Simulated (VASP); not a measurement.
All values below come from vdW-DF2, VASP's PBE PAW potentials (set 64) (plane waves; VASP).

The input files of a VASP run:

**INCAR**
```
! general
SYSTEM   = Sn
PREC     = Accurate
ENCUT    = 520
LREAL    = .FALSE.   ! projection in real space or not
LASPH    = .TRUE.

! electronic loop
EDIFF    = 1E-6   ! SCF stop (eV)
NELM     = 100
ALGO     = Normal
LMAXMIX  = 4   ! l cut-off of mixed one-centre charges

! smearing
ISMEAR   = 1   ! Methfessel-Paxton
SIGMA    = 0.1

! functional
GGA      = ML
LUSE_VDW = .TRUE.
AGGAC    = 0.0
ZAB_VDW  = -1.8867

! ions
IBRION   = 2
NSW      = 60   ! most ionic steps
ISIF     = 3   ! ions, shape and volume
EDIFFG   = -0.01

! output
LWAVE    = .FALSE.
LCHARG   = .FALSE.
```

### KPOINTS
```
Automatic mesh
0
Gamma
12 12 12
0 0 0
```

File POSCAR:
```
Sn
1.0
 -2.9150000000   2.9150000000   1.5900000000
  2.9150000000  -2.9150000000   1.5900000000
  2.9150000000   2.9150000000  -1.5900000000
Sn
2
Cartesian
  2.9150000000   0.0000000000   0.7950000000
  0.0000000000   0.0000000000   0.0000000000
```

POTCAR, in this order: Sn_d (PBE.64 set). Program: vasp_std.

Energy and stress use the plane-wave basis of the starting cell. Unless said otherwise, spin-orbit coupling is left out, though it shifts the bands of the heavy elements here.

**Question.** Estimate the energy per atom (σ→0), volume per atom, band gap (on the k-mesh).

**Answer.** 
The energy per atom (σ→0) comes out as -24.0 kJ/mol of atoms, the band gap (on the k-mesh) is none (metal, semimetal or under 0.01 eV) and the volume per atom is 32.87 Å³/atom.

**OSZICAR**
```
...
       N       E                     dE             d eps       ncg     rms          rms(c)
DAV:   1    -0.500834066534E+00   -0.30959E-02   -0.83923E-02  6268   0.254E+00    0.271E-01
DAV:   2    -0.498863646580E+00    0.19704E-02   -0.40921E-03  6766   0.102E+00    0.168E-01
DAV:   3    -0.497829917921E+00    0.10337E-02   -0.25062E-03  7340   0.709E-01    0.230E-02
DAV:   4    -0.497857149885E+00   -0.27232E-04   -0.45573E-04  6014   0.279E-01    0.138E-02
DAV:   5    -0.497855302173E+00    0.18477E-05   -0.16300E-05  8452   0.785E-02    0.335E-03
DAV:   6    -0.497855597961E+00   -0.29579E-06   -0.10000E-06  3052   0.171E-02
   6 F= -.49785560E+00 E0= -.49770443E+00  d E =-.276879E-03
```

The compound is Sn in the beta structure. This run relaxes it. Symmetry was kept, so distortions that lower it aren't found.
